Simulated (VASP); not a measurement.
# LuC2 (P6/mmm) in VASP: a series of runs

The runs below take LuC2 through single point, with LDA.

Everything below comes from runs of VASP 6.6.1. Logs are shortened: lines on timing, memory, paths and dates and some standing lists are left out, and cuts for length are marked.

### 1 The cell of the first run

Symmetry: P6/mmm, No. 191, hexagonal system. Conventional cell: a = 2.839 Å, b = 2.839 Å, c = 3.830 Å, α = 90.00°, β = 90.00°, γ = 120.00°. Within 3.3 Å of Lu (site symmetry 6/mmm) lie 12 C at 2.52 Å and 6 Lu at 2.84 Å. C (site symmetry -6m2) has 3 C at 1.64 Å within 2.2 Å.

### 2 Single point, LDA

Input file INCAR:

```
SYSTEM = LuC2
PREC     = Accurate       ! precision mode
ENCUT    = 520            ! plane-wave cutoff, eV
EDIFF    = 1E-6           ! SCF threshold, eV
ISMEAR   = -1             ! smearing method
SIGMA    = 0.05           ! smearing width, eV
LREAL    = .FALSE.        ! projectors in reciprocal space
LASPH    = .TRUE.         ! aspherical terms in the spheres
NELM     = 80             ! most SCF steps
ALGO     = Normal         ! electronic algorithm
ISIF     = 2              ! what is computed and relaxed
LWAVE    = .FALSE.        ! write WAVECAR
LCHARG   = .FALSE.        ! write CHGCAR
GGA      = CA             ! functional
NBANDS   = 24             ! bands
```

Input file KPOINTS:

```
regular mesh
0
G
  8 8 5
  0 0 0
```

Input file POSCAR:

```
LuC2
1.0
    2.8394132712      0.0000000000      0.0000000000
   -1.4197066356      2.4590040247      0.0000000000
    0.0000000000      0.0000000000      3.8303401481
Lu C
1 2
Direct
    0.0000000000      0.0000000000      0.0000000000
    0.3333333333      0.6666666667      0.5000000000
    0.6666666667      0.3333333333      0.5000000000
```

Potentials or basis: VASP PAW PBE potentials, release 64 (Lu, C).

On the command line:

```sh
cat potpaw_PBE.64/Lu/POTCAR potpaw_PBE.64/C/POTCAR > POTCAR
mpirun -np 1 vasp_std > vasp.out
```

OUTCAR:

```text
SYSTEM = LuC2
   PREC = Accurate
   ENCUT = 520
   EDIFF = 1E-6
   ISMEAR = -1
   LREAL = .FALSE.
   LASPH = .TRUE.
   NELM = 80
   ISIF = 2
   GGA = CA

 ion  position               nearest neighbor table
   1  0.000  0.000  0.000-   2 2.52   3 2.52   2 2.52   3 2.52   2 2.52   2 2.52   3 2.52   3 2.52
                             3 2.52   3 2.52   2 2.52   2 2.52
   2  0.333  0.667  0.500-   3 1.64   3 1.64   3 1.64   1 2.52   1 2.52   1 2.52   1 2.52   1 2.52
                             1 2.52
   3  0.667  0.333  0.500-   2 1.64   2 1.64   2 1.64   1 2.52   1 2.52   1 2.52   1 2.52   1 2.52
                             1 2.52

  LATTYP: Found a hexagonal cell.
 ALAT       =     2.8394132712
 C/A-ratio  =     1.3489900139

  Lattice vectors:

 A1 = (   2.8394132712,   0.0000000000,   0.0000000000)
 A2 = (  -1.4197066356,   2.4590040247,   0.0000000000)
 A3 = (   0.0000000000,   0.0000000000,   3.8303401481)

Analysis of symmetry for initial positions (statically):
=====================================================================
 Subroutine PRICEL returns:
 Original cell was already a primitive cell.

 Routine SETGRP: Setting up the symmetry group for a
 hexagonal supercell.

 Subroutine GETGRP returns: Found 24 space group operations
 (whereof 24 operations were pure point group operations)
 out of a pool of 24 trial point group operations.

The static configuration has the point symmetry D_6h.

Analysis of symmetry for dynamics (positions and initial velocities):
=====================================================================
 Subroutine PRICEL returns:
 Original cell was already a primitive cell.

 Routine SETGRP: Setting up the symmetry group for a
 hexagonal supercell.

 Subroutine GETGRP returns: Found 24 space group operations
 (whereof 24 operations were pure point group operations)
 out of a pool of 24 trial point group operations.

The dynamic configuration has the point symmetry D_6h.

 Subroutine INISYM returns: Found 24 space group operations
 (whereof 24 operations are pure point group operations),
 and found     1 'primitive' translations

----------------------------------------------------------------------------------------

                                     Primitive cell

  volume of cell :      26.7439

  direct lattice vectors                    reciprocal lattice vectors
     2.839413271  0.000000000  0.000000000     0.352185436  0.203334356  0.000000000
    -1.419706636  2.459004025  0.000000000     0.000000000  0.406668712  0.000000000
     0.000000000  0.000000000  3.830340148     0.000000000  0.000000000  0.261073419

  length of vectors
     2.839413271  2.839413271  3.830340148     0.406668712  0.406668712  0.261073419

  position of ions in fractional coordinates (direct lattice)
     0.000000000  0.000000000  0.000000000
     0.333333333  0.666666667  0.500000000
     0.666666667  0.333333333  0.500000000

  ion indices of the primitive-cell ions
   primitive index   ion index
                 1           1
                 2           2
                 3           3

----------------------------------------------------------------------------------------

 KPOINTS: regular mesh

Automatic generation of k-mesh.
 Grid dimensions read from file:
 generate k-points for:    8    8    5

 Generating k-lattice:

  Cartesian coordinates                     Fractional coordinates (reciprocal lattice)
     0.044023179  0.025416795  0.000000000     0.125000000  0.000000000  0.000000000
     0.000000000  0.050833589  0.000000000     0.000000000  0.125000000  0.000000000
     0.000000000  0.000000000  0.052214684     0.000000000  0.000000000  0.200000000

  Length of vectors
     0.050833589  0.050833589  0.052214684

  Shift w.r.t. Gamma in fractional coordinates (k-lattice)
     0.000000000  0.000000000  0.000000000

 Subroutine IBZKPT returns following result:
 ===========================================

 Found     30 irreducible k-points:

 Following reciprocal coordinates:
            Coordinates               Weight
  0.000000  0.000000  0.000000      1.000000
  0.125000  0.000000  0.000000      6.000000
  0.250000  0.000000  0.000000      6.000000
  0.375000  0.000000  0.000000      6.000000
  0.500000  0.000000  0.000000      3.000000
  0.125000  0.125000  0.000000      6.000000
[... 16 lines left out ...]
  0.250000  0.000000  0.400000     12.000000
  0.375000  0.000000  0.400000     12.000000
 [... further k-points ...]
   k-points           NKPTS =     30   k-points in BZ     NKDIM =     30   number of bands    NBANDS=     24
   number of dos      NEDOS =    301   number of ions     NIONS =      3
   total plane-waves  NPLWV =  16128
   dimension x,y,z NGX =    24 NGY =   24 NGZ =   28
   dimension x,y,z NGXF=    48 NGYF=   48 NGZF=   56
   ions per type =               1   2
   NGX,Y,Z   is equivalent  to a cutoff of  14.05, 14.05, 12.15 a.u.
   NGXF,Y,Z  is equivalent  to a cutoff of  28.10, 28.10, 24.31 a.u.
 SYSTEM =  LuC2
   PREC   = accura    normal or accurate (medium, high low for compatibility)
   ISTART =      0    job   : 0-new  1-cont  2-samecut
   ICHARG =      2    charge: 1-file 2-atom 10-const
   ISPIN  =      1    spin polarized calculation?
   LNONCOLLINEAR =      F non collinear calculations
   LSORBIT =      F    spin-orbit coupling
   LASPH  =      T    aspherical Exc in radial PAW
   ENCUT  =  520.0 eV  38.22 Ry    6.18 a.u.   5.28  5.28  7.12*2*pi/ulx,y,z
   NELM   =     80;   NELMIN=  2; NELMDL= -5     # of ELM steps
   EDIFF  = 0.1E-05   stopping-criterion for ELM
   LREAL  =      F    real-space projection
   EDIFFG = 0.1E-04   stopping-criterion for IOM
   NSW    =      0    number of steps for IOM
   IBRION =     -1    ionic relax: 0-MD 1-quasi-New 2-CG
   NFREE  =      0    steps in history (QN), initial steepest desc. (CG)
   ISIF   =      2    stress and relaxation
   ISYM   =      2    0-nonsym 1-usesym 2-fastsym
   POTIM  = 0.5000    time-step for ionic-motion
   TEBEG  =    0.0;   TEEND  =   0.0 temperature during run
   PSTRESS=    0.0 pullay stress
   NELECT =      33.0000    total number of electrons
   NUPDOWN=      -1.0000    fix difference up-down
   EMIN   =  10.00;   EMAX   =-10.00  energy-range for DOS
   EFERMI =   0.00;   METHOD = LEGACY
   ISMEAR =    -1;   SIGMA  =   0.05  broadening in eV -4-tet -1-fermi 0-gaus
   EFERMI_NEDOS =   21; number of points for ismear=-14 and -15
   IALGO  =     38    algorithm
   IMIX   =      4    mixing-type and parameters
     AMIX     =   0.40;   BMIX     =  1.00
     AMIX_MAG =   1.60;   BMIX_MAG =  1.00
  volume/ion in A,a.u.               =       8.91        60.16
  Fermi-wavevector in a.u.,A,eV,Ry     =   1.755919  3.318205 41.950172  3.083251
  Thomas-Fermi vector in A             =   2.825570
   LORBIT       =      0    0 simple, 1 ext, 2 COOP (PROOUT), +10 PAW based schemes
   GGA     = CA    functional components
   LHFCALC =     F    Hartree Fock is set to
   AEXX    =    0.0000 exact exchange contribution
   IVDW    =     0    specifies the selected vdW correction
   LEPSILON=     F    determine dielectric tensor
   LRPA    =     F    only Hartree local field effects (RPA)
 non-spin polarized calculation
  energy-cutoff  :      520.00
  volume of cell :       26.74
 maximum number of plane-waves:       729
 NGX is ok and might be reduce to    24
   NGX = 11   NGY = 11   NGZ = 15

 number of electron      32.9999999 magnetization

 Free energy of the ion-electron system (eV)
  ---------------------------------------------------
  ext. energy  EPLUGINS =         0.00000000
  ---------------------------------------------------
  free energy    TOTEN  =       -23.82545506 eV

  energy without entropy =      -23.81665421  energy(sigma->0) =      -23.82105464

 E-fermi :   8.7148     XC(G=0): -14.3194

 val. band max:        8.6518554125   @ k =   0.3750   0.0000   0.4000
 cond. band min:       8.7169087482   @ k =   0.1250   0.0000   0.4000
 fundamental gap:      0.0650533357
 Fermi energy:         8.7148356596

 k-point     1 :       0.0000    0.0000    0.0000
  band No.  band energies     occupation
      1     -47.5790      2.00000
      2     -18.9686      2.00000
      3     -17.4505      2.00000
      4     -17.4505      2.00000
      5     -11.3229      2.00000
      6       1.2840      2.00000
[... 16 lines left out ...]
     23      14.6120      0.00000
     24      14.6120      0.00000

 k-point     2 :       0.1250    0.0000    0.0000
  band No.  band energies     occupation
      1     -47.5428      2.00000
      2     -18.8926      2.00000
      3     -17.8674      2.00000
      4     -17.5327      2.00000
      5     -10.9426      2.00000
      6       1.0233      2.00000
[... 16 lines left out ...]
     23      14.1642      0.00000
     24      14.5758      0.00000

 k-point     3 :       0.2500    0.0000    0.0000
  band No.  band energies     occupation
      1     -47.4543      2.00000
      2     -18.7594      2.00000
      3     -18.7043      2.00000
      4     -17.7258      2.00000
      5      -9.9308      2.00000
      6      -1.4839      2.00000
[... 16 lines left out ...]
     23      15.2893      0.00000
     24      15.5223      0.00000

 k-point     4 :       0.3750    0.0000    0.0000
  band No.  band energies     occupation
      1     -47.3644      2.00000
      2     -19.5419      2.00000
      3     -18.5084      2.00000
      4     -17.9120      2.00000
      5      -8.4351      2.00000
      6      -4.0600      2.00000
[... 16 lines left out ...]
     23      16.5649      0.00000
     24      18.3124      0.00000

 k-point     5 :       0.5000    0.0000    0.0000
  band No.  band energies     occupation
      1     -47.3267      2.00000
      2     -19.8427      2.00000
      3     -18.4249      2.00000
      4     -17.9873      2.00000
      5      -6.8460      2.00000
      6      -6.0330      2.00000
[... 451 lines left out ...]
 k-point    22 :       0.1250    0.0000    0.4000
  band No.  band energies     occupation
      1     -47.5384      2.00000
      2     -19.3374      2.00000
      3     -17.8331      2.00000
      4     -17.5193      2.00000
      5      -9.5436      2.00000
      6      -1.1353      2.00000
[... 16 lines left out ...]
     23      16.4274      0.00000
     24      18.0351      0.00000

 k-point    23 :       0.2500    0.0000    0.4000
  band No.  band energies     occupation
      1     -47.4503      2.00000
      2     -19.0677      2.00000
      3     -18.6954      2.00000
      4     -17.7076      2.00000
      5      -9.0591      2.00000
      6      -1.5324      2.00000
[... 16 lines left out ...]
     23      15.3717      0.00000
     24      17.6254      0.00000

 k-point    24 :       0.3750    0.0000    0.4000
  band No.  band energies     occupation
      1     -47.3607      2.00000
      2     -19.4706      2.00000
      3     -18.7756      2.00000
      4     -17.8895      2.00000
      5      -8.2964      2.00000
      6      -3.8483      2.00000
[... 16 lines left out ...]
     23      17.1338      0.00000
     24      17.9171      0.00000

 [... further k-points ...]
[... 5 lines left out ...]
  --------------------------------------------------------------------------------------
  -------------------------------------------------------------------------------------
  Total        0.3686605      0.3686605      0.3587434      0.0000000     -0.0000000      0.0000000
  in kB       22.0857397     22.0857397     21.4916283      0.0000000     -0.0000000      0.0000000
  external PRESSURE =      21.8877026 kB  Pullay stress =       0.0000000 kB

 VOLUME and BASIS-vectors are now :
 -----------------------------------------------------------------------------
  energy-cutoff  :      520.00
  volume of cell :       26.74
      direct lattice vectors                 reciprocal lattice vectors
     2.839413271  0.000000000  0.000000000     0.352185436  0.203334356  0.000000000
    -1.419706636  2.459004025  0.000000000     0.000000000  0.406668712  0.000000000
     0.000000000  0.000000000  3.830340148     0.000000000  0.000000000  0.261073419

 POSITION                                       TOTAL-FORCE (eV/Angst)
 -----------------------------------------------------------------------------------
      0.00000      0.00000      0.00000        -0.000000      0.000000      0.000000
     -0.00000      1.63934      1.91517        -0.000000      0.000000      0.000000
      1.41971      0.81967      1.91517         0.000000      0.000000      0.000000
 -----------------------------------------------------------------------------------
    total drift:                               -0.000000      0.000000     -0.000000

  FREE ENERGIE OF THE ION-ELECTRON SYSTEM (eV)
  ---------------------------------------------------
  free  energy   TOTEN  =       -23.8254550646 eV

  energy  without entropy=      -23.8166542069  energy(sigma->0) =      -23.82105464
```

It took 8.8 s on 1 thread of Intel Xeon 6975P-C (Granite Rapids), shared host; peak memory 0.15 GiB.

What came out:

```yaml
Free_energy: -23.8255 eV
Pressure: 2.2 GPa
Band_gap_on_the_k_mesh: zero (an odd number of electrons rules out a gap without spin polarisation)
```

Caveat: the PAW data sets were made with another functional, which shifts forces and pressure a little; spin-orbit coupling is left out, which moves the levels of the heavy elements.

### 3 Single point, LDA

Input file INCAR:

```
ALGO     = Normal         # electronic algorithm
EDIFF    = 1E-6           # SCF threshold, eV
ENCUT    = 520            # plane-wave cutoff, eV
GGA      = CA             # functional
ISIF     = 2              # what is computed and relaxed
ISMEAR   = -1             # smearing method
LASPH    = T              # aspherical terms in the spheres
LCHARG   = F              # write CHGCAR
LREAL    = F              # projectors in reciprocal space
LWAVE    = F              # write WAVECAR
NBANDS   = 24             # bands
NELM     = 60             # most SCF steps
PREC     = Accurate       # precision mode
SIGMA    = 0.05           # smearing width, eV
```

Input file KPOINTS:

```
k-points
0
Gamma
  8 8 5
```

POSCAR is that of step 2.

Potentials or basis: VASP PAW PBE potentials, release 64 (Lu, C).

On the command line:

```sh
cat potpaw_PBE.64/Lu/POTCAR potpaw_PBE.64/C/POTCAR > POTCAR
mpirun -np 1 vasp_std > vasp.out
```

It took 9.5 s on 1 thread of Intel Xeon 6975P-C (Granite Rapids), shared host; peak memory 0.15 GiB.

Results (log left out):

```yaml
Free_energy: -23.8255 eV
Pressure: 2.2 GPa
Band_gap_on_the_k_mesh: zero (an odd number of electrons rules out a gap without spin polarisation)
```

Levels at points of the mesh, in eV from the Fermi level:
```
           k point  band 12  band 13  band 14  band 15  band 16  band 17  band 18  band 19  band 20  band 21
(0.00, 0.00, 0.00)    -5.37    -5.37    -5.29    -5.20    -4.27     1.17     2.44     2.44     2.94     2.94
(0.50, 0.00, 0.00)    -5.31    -5.30    -5.30    -5.15    -3.97    -1.60     1.44     3.54     6.59     7.56
```

Caveat: the PAW data sets were made with another functional, which shifts forces and pressure a little; spin-orbit coupling is left out, which moves the levels of the heavy elements.

(Continued in part 2 of 2.)
